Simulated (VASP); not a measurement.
# LuBi (Pm-3m) in VASP: further runs, part 2 of 2

VASP 6.6.1. Earlier steps stand in the parts before.

## 4. Single point, PBE

Contents of INCAR:

```
SYSTEM = LuBi
ALGO     = Normal         ! electronic algorithm
EDIFF    = 1E-6           ! SCF threshold, eV
ENCUT    = 600            ! plane-wave cutoff, eV
GGA      = PE             ! functional
GGA_COMPAT= .FALSE.      
ISIF     = 2              ! what is computed and relaxed
ISMEAR   = -1             ! smearing method
ISYM     = 0            
LASPH    = .TRUE.         ! aspherical terms in the spheres
LCHARG   = .FALSE.        ! write CHGCAR
LREAL    = .FALSE.        ! projectors in reciprocal space
LWAVE    = .FALSE.        ! write WAVECAR
NBANDS   = 27             ! bands
NELM     = 120            ! most SCF steps
PREC     = Accurate       ! precision mode
SIGMA    = 0.02           ! smearing width, eV
```

Contents of KPOINTS:

```
k-points
0
G
  8 8 1
  0 0 0
```

Contents of POSCAR:

```
LuBi
1.0
    3.8194134319      0.0000000000      0.0000000000
    0.0000000000      3.8194134319      0.0000000000
    0.0000000000      0.0000000000      3.8194134319
Lu Bi
1 1
Direct
    0.0000000000      0.0000000000      0.0000000000
    0.5000000000      0.5000000000      0.5000000000
```

Potentials or basis: VASP PAW PBE potentials, release 64 (Lu, Bi_d).

Command:

```console
$ cat potpaw_PBE.64/Lu/POTCAR potpaw_PBE.64/Bi_d/POTCAR > POTCAR
$ mpirun -np 1 vasp_std > vasp.out
```

OUTCAR:

```text
SYSTEM = LuBi
   EDIFF = 1E-6
   ENCUT = 600
   GGA = PE
   ISIF = 2
   ISMEAR = -1
   ISYM = 0
   LASPH = .TRUE.
   LREAL = .FALSE.
   NELM = 120
   PREC = Accurate

 ion  position               nearest neighbor table
   1  0.000  0.000  0.000-   2 3.31   2 3.31   2 3.31   2 3.31   2 3.31   2 3.31   2 3.31   2 3.31

   2  0.500  0.500  0.500-   1 3.31   1 3.31   1 3.31   1 3.31   1 3.31   1 3.31   1 3.31   1 3.31

IMPORTANT INFORMATION: All symmetrisations will be switched off!
NOSYMM: (Re-)initialisation of all symmetry stuff for point group C_1.

----------------------------------------------------------------------------------------

                                     Primitive cell

  volume of cell :      55.7173

  direct lattice vectors                    reciprocal lattice vectors
     3.819413432  0.000000000  0.000000000     0.261820308  0.000000000  0.000000000
     0.000000000  3.819413432  0.000000000     0.000000000  0.261820308  0.000000000
     0.000000000  0.000000000  3.819413432     0.000000000  0.000000000  0.261820308

  length of vectors
     3.819413432  3.819413432  3.819413432     0.261820308  0.261820308  0.261820308

  position of ions in fractional coordinates (direct lattice)
     0.000000000  0.000000000  0.000000000
     0.500000000  0.500000000  0.500000000

  ion indices of the primitive-cell ions
   primitive index   ion index
                 1           1
                 2           2

----------------------------------------------------------------------------------------

 KPOINTS: k-points

Automatic generation of k-mesh.
 Grid dimensions read from file:
 generate k-points for:    8    8    1

 Generating k-lattice:

  Cartesian coordinates                     Fractional coordinates (reciprocal lattice)
     0.032727538  0.000000000  0.000000000     0.125000000  0.000000000  0.000000000
     0.000000000  0.032727538  0.000000000     0.000000000  0.125000000  0.000000000
     0.000000000  0.000000000  0.261820308     0.000000000  0.000000000  1.000000000

  Length of vectors
     0.032727538  0.032727538  0.261820308

  Shift w.r.t. Gamma in fractional coordinates (k-lattice)
     0.000000000  0.000000000  0.000000000

 -----------------------------------------------------------------------------
|                                                                             |
|           W    W    AA    RRRRR   N    N  II  N    N   GGGG   !!!           |
|           W    W   A  A   R    R  NN   N  II  NN   N  G    G  !!!           |
|           W    W  A    A  R    R  N N  N  II  N N  N  G       !!!           |
|           W WW W  AAAAAA  RRRRR   N  N N  II  N  N N  G  GGG   !            |
|           WW  WW  A    A  R   R   N   NN  II  N   NN  G    G                |
|           W    W  A    A  R    R  N    N  II  N    N   GGGG   !!!           |
|                                                                             |
|     Your reciprocal lattice and k-lattice belong to different lattice       |
|     classes:                                                                |
|                                                                             |
|        The reciprocal lattice is simple cubic,                              |
|        whereas your k-lattice is simple tetragonal.                         |
|                                                                             |
|     Results are often still useful ...                                      |
|                                                                             |
 -----------------------------------------------------------------------------

 WARNING: IBZKPT: internal override: KBLOWUP is changed to .FALSE.
      ... skipping the blow-up phase ...

 Subroutine IBZKPT returns following result:
 ===========================================

 Found     34 irreducible k-points:

 Following reciprocal coordinates:
            Coordinates               Weight
  0.000000  0.000000  0.000000      1.000000
  0.125000  0.000000  0.000000      2.000000
  0.250000  0.000000  0.000000      2.000000
  0.375000  0.000000  0.000000      2.000000
  0.500000  0.000000  0.000000      1.000000
  0.000000  0.125000  0.000000      2.000000
[... 16 lines left out ...]
  0.125000  0.375000  0.000000      2.000000
  0.250000  0.375000  0.000000      2.000000
 [... further k-points ...]
   k-points           NKPTS =     34   k-points in BZ     NKDIM =     34   number of bands    NBANDS=     27
   number of dos      NEDOS =    301   number of ions     NIONS =      2
   total plane-waves  NPLWV =  32768
   dimension x,y,z NGX =    32 NGY =   32 NGZ =   32
   dimension x,y,z NGXF=    64 NGYF=   64 NGZF=   64
   ions per type =               1   1
   NGX,Y,Z   is equivalent  to a cutoff of  13.93, 13.93, 13.93 a.u.
   NGXF,Y,Z  is equivalent  to a cutoff of  27.86, 27.86, 27.86 a.u.
 SYSTEM =  LuBi
   PREC   = accura    normal or accurate (medium, high low for compatibility)
   ISTART =      0    job   : 0-new  1-cont  2-samecut
   ICHARG =      2    charge: 1-file 2-atom 10-const
   ISPIN  =      1    spin polarized calculation?
   LNONCOLLINEAR =      F non collinear calculations
   LSORBIT =      F    spin-orbit coupling
   LASPH  =      T    aspherical Exc in radial PAW
   ENCUT  =  600.0 eV  44.10 Ry    6.64 a.u.   7.63  7.63  7.63*2*pi/ulx,y,z
   NELM   =    120;   NELMIN=  2; NELMDL= -5     # of ELM steps
   EDIFF  = 0.1E-05   stopping-criterion for ELM
   LREAL  =      F    real-space projection
   EDIFFG = 0.1E-04   stopping-criterion for IOM
   NSW    =      0    number of steps for IOM
   IBRION =     -1    ionic relax: 0-MD 1-quasi-New 2-CG
   NFREE  =      0    steps in history (QN), initial steepest desc. (CG)
   ISIF   =      2    stress and relaxation
   ISYM   =      0    0-nonsym 1-usesym 2-fastsym
   POTIM  = 0.5000    time-step for ionic-motion
   TEBEG  =    0.0;   TEEND  =   0.0 temperature during run
   PSTRESS=    0.0 pullay stress
   NELECT =      40.0000    total number of electrons
   NUPDOWN=      -1.0000    fix difference up-down
   EMIN   =  10.00;   EMAX   =-10.00  energy-range for DOS
   EFERMI =   0.00;   METHOD = LEGACY
   ISMEAR =    -1;   SIGMA  =   0.02  broadening in eV -4-tet -1-fermi 0-gaus
   EFERMI_NEDOS =   21; number of points for ismear=-14 and -15
   IALGO  =     38    algorithm
   IMIX   =      4    mixing-type and parameters
     AMIX     =   0.40;   BMIX     =  1.00
     AMIX_MAG =   1.60;   BMIX_MAG =  1.00
  volume/ion in A,a.u.               =      27.86       188.00
  Fermi-wavevector in a.u.,A,eV,Ry     =   1.465879  2.770110 29.236220  2.148802
  Thomas-Fermi vector in A             =   2.581683
   LORBIT       =      0    0 simple, 1 ext, 2 COOP (PROOUT), +10 PAW based schemes
   GGA     = PE    functional components
   LHFCALC =     F    Hartree Fock is set to
   AEXX    =    0.0000 exact exchange contribution
   IVDW    =     0    specifies the selected vdW correction
   LEPSILON=     F    determine dielectric tensor
   LRPA    =     F    only Hartree local field effects (RPA)
 non-spin polarized calculation
  energy-cutoff  :      600.00
  volume of cell :       55.72
 maximum number of plane-waves:      1877
   NGX = 15   NGY = 15   NGZ = 15

 number of electron      40.0000002 magnetization

 Free energy of the ion-electron system (eV)
  ---------------------------------------------------
  ext. energy  EPLUGINS =         0.00000000
  ---------------------------------------------------
  free energy    TOTEN  =        -7.16950550 eV

  energy without entropy =       -7.16302242  energy(sigma->0) =       -7.16626396

 E-fermi :   6.1609     XC(G=0): -10.7905

 val. band max:        6.1408754110   @ k =   0.5000   0.2500   0.0000
 cond. band min:       6.2279326704   @ k =   0.1250   0.0000   0.0000
 fundamental gap:      0.0870572594
 Fermi energy:         6.1609450102

 k-point     1 :       0.0000    0.0000    0.0000
  band No.  band energies     occupation
      1     -50.4606      2.00000
      2     -21.1591      2.00000
      3     -21.1591      2.00000
      4     -20.9844      2.00000
      5     -16.6191      2.00000
      6     -16.5750      2.00000
[... 19 lines left out ...]
     26       9.7869      0.00000
     27      15.5417      0.00000
[... 667 lines left out ...]
      5     -16.5970      2.00000
      6     -16.5535      2.00000
[... 19 lines left out ...]
     26      11.0718      0.00000
     27      13.3541      0.00000

 [... further k-points ...]

------------------------ aborting loop because EDIFF is reached ----------------------------------------

  FORCE on cell =-STRESS in cart. coord.  units (eV):
  Direction    XX          YY          ZZ          XY          YZ          ZX
  --------------------------------------------------------------------------------------
  -------------------------------------------------------------------------------------
  Total        1.0678563      1.0676923      1.8196153      0.0000033     -0.0000108     -0.0000418
  in kB       30.7067157     30.7020013     52.3239052      0.0000949     -0.0003105     -0.0012016
  external PRESSURE =      37.9108741 kB  Pullay stress =       0.0000000 kB

 VOLUME and BASIS-vectors are now :
 -----------------------------------------------------------------------------
  energy-cutoff  :      600.00
  volume of cell :       55.72
      direct lattice vectors                 reciprocal lattice vectors
     3.819413432  0.000000000  0.000000000     0.261820308  0.000000000  0.000000000
     0.000000000  3.819413432  0.000000000     0.000000000  0.261820308  0.000000000
     0.000000000  0.000000000  3.819413432     0.000000000  0.000000000  0.261820308

 POSITION                                       TOTAL-FORCE (eV/Angst)
 -----------------------------------------------------------------------------------
      0.00000      0.00000      0.00000        -0.000000      0.000001      0.000003
      1.90971      1.90971      1.90971         0.000000     -0.000001     -0.000003
 -----------------------------------------------------------------------------------
    total drift:                                0.000006      0.000008     -0.000002

  FREE ENERGIE OF THE ION-ELECTRON SYSTEM (eV)
  ---------------------------------------------------
  free  energy   TOTEN  =        -7.1695054953 eV

  energy  without entropy=       -7.1630224244  energy(sigma->0) =       -7.16626396
```

Wall time 40 s (1 thread of Intel Xeon Platinum 8375C at 2.90GHz (Ice Lake), shared host); peak memory 0.22 GiB.

The run converged, but its numbers aren't listed here, since they failed a check.

Caveat: the k points lie up to 1.65 Å⁻¹ apart, too coarse for converged energies, forces and pressures; the structure was generated, so it needn't be the stable form of LuBi; spin-orbit coupling is left out, which moves the levels of the heavy elements.

## 5. Single point, PBE, collinear spin

Contents of INCAR:

```
ALGO = Normal
EDIFF = 1E-6
ENCUT = 600
GGA = PE
GGA_COMPAT = F
ISIF = 2
ISMEAR = -1
ISPIN = 2
LASPH = T
LCHARG = F
LORBIT = 11
LREAL = F
LWAVE = F
MAGMOM = 0.15 0.12
NBANDS = 31
NELM = 200
PREC = Accurate
SIGMA = 0.02
```

Contents of KPOINTS:

```
k-points
0
Gamma
  4 4 4
```

POSCAR is that of step 4.

Command:

```console
$ cat potpaw_PBE.64/Lu/POTCAR potpaw_PBE.64/Bi_d/POTCAR > POTCAR
$ mpirun -np 1 vasp_std > vasp.out
```

Wall time 50 s (1 thread of Intel Xeon Platinum 8375C at 2.90GHz (Ice Lake), shared host); peak memory 0.23 GiB.

The run converged. Its results:

| Property | Result |
| --- | --- |
| Free energy | -9.1655 eV |
| Pressure | 0.9 GPa |
| Band gap on the k mesh | zero (filled and empty bands overlap) |
| Net moment | 0.00 μB per cell |
| Valence electrons inside the program's atomic spheres | Lu 23.05; Bi 12.96 |

Levels at points of the mesh, in eV from the Fermi level:
Spin up:
```csv
k point,band 17,band 18,band 19,band 20,band 21,band 22,band 23,band 24
"(0.00, 0.00, 0.00)",-5.69,-0.50,-0.50,0.29,0.29,0.29,0.90,3.35
"(0.50, 0.00, 0.00)",-5.68,-5.68,-0.66,-0.66,0.06,3.41,4.13,4.23
"(0.50, 0.50, 0.00)",-5.68,-3.52,-3.52,-1.45,1.91,1.91,2.12,2.41
"(0.50, 0.50, 0.50)",-5.65,-3.86,-3.86,-3.86,2.33,2.33,2.33,3.98
```
Spin down:
| k point | band 18 | band 19 | band 20 | band 21 | band 22 | band 23 |
| --- | --- | --- | --- | --- | --- | --- |
| (0.00, 0.00, 0.00) | -0.50 | -0.50 | 0.29 | 0.29 | 0.29 | 0.90 |
| (0.50, 0.00, 0.00) | -5.68 | -0.66 | -0.66 | 0.06 | 3.41 | 4.13 |
| (0.50, 0.50, 0.00) | -3.52 | -3.52 | -1.45 | 1.91 | 1.91 | 2.13 |
| (0.50, 0.50, 0.50) | -3.86 | -3.86 | -3.86 | 2.33 | 2.33 | 2.33 |

Caveat: the k points lie up to 0.41 Å⁻¹ apart, too coarse for converged energies and pressures of a metal; the structure was generated, so it needn't be the stable form of LuBi; spin-orbit coupling is left out, which moves the levels of the heavy elements.

## 6. The runs side by side

| level | spin | k mesh | cutoff (eV) | gap on the mesh (eV) | pressure (GPa) |
| --- | --- | --- | --- | --- | --- |
| PBE | off | 5 × 5 × 5 | 600 | none | 0.9 |
| r2SCAN | off | 4 × 4 × 4 | 660 | none | -0.1 |
| PBE | collinear | 4 × 4 × 4 | 600 | none | 0.9 |

Alike in all rows: task single point; potentials or basis VASP PAW PBE potentials, release 64 (Lu, Bi_d); cell as given; smearing fermi-dirac 0.02 eV.

Caveats: some runs use coarse meshes; the structure was generated, so it needn't be the stable form of LuBi; spin-orbit coupling is left out, which moves the levels of the heavy elements; the PAW data sets were made with another functional, which shifts forces and pressure a little (at least some runs).

Total energies depend on the potentials used, so only differences within one code and one set of settings carry meaning.

The gap in the log of VASP goes by the Fermi energy; the results here count the filled bands.